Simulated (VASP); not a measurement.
Consider the following.

```
HfB2
1.0
    1.61782    -2.72052     0.00000
    1.61782     2.72052     0.00000
    0.00000     0.00000     3.59614
Hf B
1 2
Direct
  0.00000   0.00000   0.00000
  0.33333   0.66667   0.50000
  0.66667   0.33333   0.50000
```

These are PBE GGA, VASP's PBE PAW potentials (set 64) (plane waves; VASP) values and carry that method's errors. Settings: 600 eV cut-off, 10×10×8 Γ-centred mesh, first-order Methfessel-Paxton smearing of 0.10 eV, potentials Hf_pv B.

Unless said otherwise, spin-orbit coupling is left out, though it shifts the bands of the heavy elements here.

Problem. Estimate the energy per atom (σ→0), pressure, band gap (on the k-mesh) with the smallest direct gap where there is one.

Solution. 
| Property | Result |
|---|---|
| band gap (on the k-mesh) | none (metal, semimetal or under 0.01 eV) |
| energy per atom (σ→0) | -8767 meV/atom |
| pressure | -12.89 GPa |

The absolute energy has meaning only against runs of the same code, potentials and settings.

The compound is HfB2 in the AlB2 type structure. This cell was strained or had an atom moved on purpose.
